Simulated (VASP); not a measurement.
GaF:

```xyz
2
Lattice="0.0000 2.5770 2.5770 2.5770 0.0000 2.5770 2.5770 2.5770 0.0000" Properties=species:S:1:pos:R:3 pbc="T T T"
Ga    1.2885    1.2885    1.2885
F     0.0000    0.0000    0.0000
```

The cell was built by a generator and needn't be a form met in nature.

| Quantity | Value |
| --- | --- |
| Program | VASP 6.6.1 |
| Task | relaxation of cell and atoms |
| Functional | optB86b-vdW |
| Potentials or basis | VASP PAW PBE potentials, release 64 (Ga_d, F) |
| Cutoff | 600 eV |
| k mesh | 9 × 9 × 9 |
| Occupations | fermi-dirac, width 0.05 eV |
| Spin | no spin polarisation |

At the start: pressure 12.7 GPa; volume 17.11 Å³/atom.

Q: How do energy, volume and symmetry change on relaxing?

A: Over 4 steps the energy falls by 158.6 meV/atom and the volume is 22.05 Å³/atom (+28.8 %); space group F-43m (No. 216, to 0.05 Å).

Step by step:
```tsv
step	energy change (eV)	largest force (eV/Å)	pressure (GPa)	volume (Å³)
1	0.0000	0.0000	12.68	34.23
2	-0.2995	0.0000	2.19	41.38
3	-0.3147	0.0000	-0.75	45.14
4	-0.3172	0.0000	-0.04	44.10
```

Final structure:
```yaml
crystal:
  lattice:
    - [0.00000, 2.80409, 2.80409]
    - [2.80409, 0.00000, 2.80409]
    - [2.80409, 2.80409, 0.00000]
  atoms:
    - { symbol: Ga, position: [0.25000, 0.25000, 0.25000] }
    - { symbol: F, position: [0.00000, 0.00000, 0.00000] }
```

Caveat: the volume moved by over 15 % at a fixed basis, so the end points are rough; the PAW data sets were made with another functional, which shifts forces and pressure a little.

Cost: the optB86b-vdW cell relaxation behind this (2 atoms in its input) took 4.7 min of wall time on one MPI rank of Intel Xeon Platinum 8259CL (Skylake/Cascade Lake). Launch command: `mpirun -np 1 vasp_std > vasp.out`. The host was shared with other jobs.
